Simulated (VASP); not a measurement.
Set up this calculation in VASP 6.6.1, as the native input.

```yaml
Task: relaxation of cell and atoms
Functional: PBE
Potentials_or_basis: VASP PAW PBE potentials, release 64 (Ta_pv, Sn_d)
Cutoff: 520 eV
k_mesh: 7 × 7 × 5
Occupations: gaussian, width 0.15 eV
Spin: no spin polarisation
Further_INCAR_settings: PREC = Normal; ALGO = Fast; EDIFF = 0.0001; IBRION = 2; EDIFFG = -0.08; NSW = 24; ISIF = 3
```

The structure of TaSn lies in POSCAR:

```
TaSn
1.0
    3.1100000000      0.0000000000      0.0000000000
    0.0000000000      3.1100000000      0.0000000000
    0.0000000000      0.0000000000      4.4000000000
Ta Sn
1 1
Direct
    0.0000000000      0.0000000000      0.0000000000
    0.5000000000      0.5000000000      0.5000000000
```

The cell was built by a generator and needn't be a form met in nature.

One way to write it, as run:

INCAR

```
PREC = Normal
ENCUT = 520
EDIFF = 1E-4
ISMEAR = 0
SIGMA = 0.15
LREAL = False
LASPH = True
NELM = 60
ALGO = Fast
ISIF = 3
LWAVE = False
LCHARG = False
GGA = PE
IBRION = 2
NSW = 24
EDIFFG = -0.08
KPAR = 2
```

KPOINTS

```
Automatic mesh
0
Gamma
  7 7 5
```

Potentials or basis: VASP PAW PBE potentials, release 64 (Ta_pv, Sn_d).

Command:

```console
$ cat potpaw_PBE.64/Ta_pv/POTCAR potpaw_PBE.64/Sn_d/POTCAR > POTCAR
$ mpirun -np 2 vasp_std > vasp.out
```

It gave:

The relaxed volume is 20.17 Å³/atom and the relaxed cell is a = 3.058 Å, b = 3.058 Å, c = 4.314 Å, α = 90.00°, β = 90.00°, γ = 90.00°. The space group after relaxing (to 0.05 Å) is P4/mmm (No. 123), the energy gained by relaxing is 22.8 meV/atom and the ionic steps are 6. The pressure after relaxing is 0.1 GPa. The band gap on the k mesh is none (metal or under the smearing width).

Wall time 9.8 s on 2 MPI ranks on Intel(R) Xeon(R) 6975P-C (Granite Rapids), with other jobs on the host, peak memory 0.14 GiB a rank.
